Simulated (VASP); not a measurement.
# SiH₃F: excitations by TDDFT

SiH₃F, molecule in box, 5 atoms in the cell. PBE0, TDDFT by the Casida equation; PAW potentials F, Si, H (PBE set).

Kernel: hybrid exchange, triplet.

## Input

INCAR.step1:
```
SYSTEM = SiH3F
PREC     = Accurate       ! precision mode
ENCUT    = 400            ! plane-wave cutoff, eV
ISMEAR   = 0              ! smearing method
SIGMA    = 0.02           ! smearing width, eV
EDIFF    = 1E-5           ! SCF threshold, eV
LASPH    = .True.         ! aspherical terms in the spheres
LWAVE    = .True.         ! write WAVECAR
LCHARG   = .False.        ! write CHGCAR
NBANDS   = 47             ! bands
```

INCAR.step2, as INCAR.step1 but for:
```
- EDIFF = 1E-5
+ EDIFF = 1E-7
+ LOPTICS = .True.
+ ALGO = Normal
+ NEDOS = 2000
+ CSHIFT = 0.1
+ GGA = PE
+ LHFCALC = .True.
+ AEXX = 0.25
+ ISTART = 1
+ PRECFOCK = Fast
+ HFRCUT = -1
```

INCAR.step3, as INCAR.step2 but for:
```
- LWAVE = .True.
- LOPTICS = .True.
- ALGO = Normal
- NBANDS = 47
- NEDOS = 2000
- CSHIFT = 0.1
+ LWAVE = .False.
+ ALGO = TDHF
+ NBANDS = 48
+ NBANDSO = 7
+ NBANDSV = 36
+ IBSE = 2
+ NBSEEIG = 6
+ LHARTREE = .True.
+ LADDER = .True.
+ LFXC = .True.
+ ENCUTGW = 150
+ ANTIRES = 0
+ OMEGAMAX = 25
+ CSHIFT = 0.15
+ NOMEGA = 1000
+ LTRIPLET = .True.
```

KPOINTS:
```
k-points
0
Gamma
  1 1 1
```

POSCAR:
```
SiH3F
1.0
   11.4000000000      0.0000000000      0.0000000000
    0.0000000000     11.4000000000      0.0000000000
    0.0000000000      0.0000000000     11.4000000000
F Si H
1 1 3
Direct
    0.3873157874      0.5155719305      0.5759894737
    0.5029210505      0.4995982463      0.4980333368
    0.4668596505      0.4843964884      0.3740859684
    0.5665438611      0.3944578989      0.5403403474
    0.5763596505      0.6059754358      0.5115508737
```

Commands (each step's output is kept before the next begins):
```
cat potpaw_PBE.64/F/POTCAR potpaw_PBE.64/Si/POTCAR potpaw_PBE.64/H/POTCAR > POTCAR
cp INCAR.step1 INCAR
mpirun -np 4 vasp_gam > vasp.out
cp INCAR.step2 INCAR
mpirun -np 4 vasp_gam > vasp.out
cp INCAR.step3 INCAR
mpirun -np 4 vasp_gam > vasp.out
```

## Result

- First excitation (eV): 7.57
- Binding of the first excitation (eV): 1.764

Lowest excitations:

| Energy (eV) |
|---|
| 7.568 |
| 7.571 |
| 8.440 |
| 8.448 |
| 8.919 |
| 9.023 |
| 9.035 |
| 9.171 |

Make-up of the lowest excitation on this mesh:

| k point | From band | To band | Share |
|---|---|---|---|
| 0.000 0.000 0.000 | 7 | 8 | 0.79 |
| 0.000 0.000 0.000 | 7 | 9 | 0.09 |
| 0.000 0.000 0.000 | 6 | 8 | 0.08 |
| 0.000 0.000 0.000 | 7 | 16 | 0.01 |
| 0.000 0.000 0.000 | 6 | 9 | 0.01 |
| 0.000 0.000 0.000 | 7 | 29 | 0.00 |

The lowest pair of one-particle levels lies at 9.332 eV and the first excitation at 7.568 eV, 1.764 eV lower.

Half of the first excitation's weight sits on 1 of 216 pairs.

Limits: The strengths that the program prints for triplets aren't physical; they are zero without spin-orbit coupling.

VASP 6.6.1 took 120 s on 4 cores (Intel Xeon Platinum 8559C (Emerald Rapids)), a shared host.
